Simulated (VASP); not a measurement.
# SnHCl₂F: constrained RPA: how the levels kept from screening move one pair's Coulomb integrals

SnHCl₂F, molecule in box, 5 atoms in the cell. PBE, constrained RPA for the effective Coulomb interaction; PAW potentials F_GW, Sn_d_GW, Cl_GW, H_GW (PBE set).

Room added around the molecule (Å): 8; Target states: HOMO and LUMO; Empty bands asked for: 416; Cutoff of the response function (eV): 80.

## Input

INCAR.step1:
```
SYSTEM = SnHCl2F
ENCUT = 490
PREC = Accurate
ISMEAR = -1
SIGMA = 0.02
LASPH = .TRUE.
EDIFF = 1E-7
GGA = PE
ALGO = Normal
NELM = 150
LWAVE = .TRUE.
LCHARG = .FALSE.
```

INCAR.step2, as INCAR.step1 but for:
```
- NELM = 150
+ NELM = 40
+ NELMIN = 12
+ NBANDS = 434
+ LOPTICS = .TRUE.
```

INCAR.step3:
```
SYSTEM = SnHCl2F
ENCUT = 490
PREC = Accurate
ISMEAR = -1
SIGMA = 0.02
LASPH = .TRUE.
GGA = PE
ALGO = CRPA
NBANDS = 436
ENCUTGW = 80
PRECFOCK = Fast
LOCALIZED_BASIS = BLOCH
LWAVE = .FALSE.
LCHARG = .FALSE.
NTARGET_STATES = 18 19
```

INCAR.step4, as INCAR.step3 but for:
```
+ NCRPA_BANDS = 18 19
```

INCAR.step5 to INCAR.step6 change the same tag again: NCRPA_BANDS = 16 17 18 19 20, 16 17 18 19 20 21.

KPOINTS:
```
k-points
0
Gamma
  1 1 1
```

POSCAR:
```
SnHCl2F
1.0
   11.3100000000      0.0000000000      0.0000000000
    0.0000000000     11.1500000000      0.0000000000
    0.0000000000      0.0000000000     10.9800000000
F Sn Cl H
1 1 2 1
Direct
    0.5494164500      0.4918520100      0.6358561000
    0.5441821400      0.5339596400      0.4681693900
    0.5771087600      0.3588744400      0.3641439000
    0.3537577400      0.5950896900      0.4327413500
    0.6462422600      0.6411255600      0.4402641100
```

Commands (each step's output is kept before the next begins):
```
cat potpaw_PBE.64/F_GW/POTCAR potpaw_PBE.64/Sn_d_GW/POTCAR potpaw_PBE.64/Cl_GW/POTCAR potpaw_PBE.64/H_GW/POTCAR > POTCAR
cp INCAR.step1 INCAR
mpirun -np 4 vasp_std > vasp.out
cp INCAR.step2 INCAR
mpirun -np 4 vasp_std > vasp.out
cp INCAR.step3 INCAR
mpirun -np 4 vasp_std > vasp.out
rm WFULL*.tmp
cp INCAR.step4 INCAR
mpirun -np 4 vasp_std > vasp.out
rm WFULL*.tmp
cp INCAR.step5 INCAR
mpirun -np 4 vasp_std > vasp.out
rm WFULL*.tmp
cp INCAR.step6 INCAR
mpirun -np 4 vasp_std > vasp.out
```

## Result

- Smallest screened Coulomb mean in the table (eV): 6.13
- Largest (eV): 6.16

The same integrals with different levels kept from screening:

| Transitions left out of the screening | Number of target states | Screened Coulomb mean (eV) | Screened exchange between states (eV) | Bare exchange between states (eV) |
|---|---|---|---|---|
| nothing | 2 | 6.13 | 0.15 | 0.26 |
| HOMO and LUMO (bands 18 to 19) | 2 | 6.13 | 0.17 | 0.26 |
| HOMO-2 to LUMO+1 (bands 16 to 20) | 2 | 6.14 | 0.17 | 0.26 |
| HOMO-2 to LUMO+2 (bands 16 to 21) | 2 | 6.16 | 0.17 | 0.26 |

Target levels:

| Band | Energy (eV) | Occupation |
|---|---|---|
| 18 | -7.67 | 1.00 |
| 19 | -2.63 | 0.00 |

Limits: another level lies only 0.10 eV from the targets, so small changes of the settings can swap it in.

VASP 6.6.1 took 295 s on 4 cores (Intel Xeon Platinum 8375C @ 2.90GHz (Ice Lake)), a shared host.
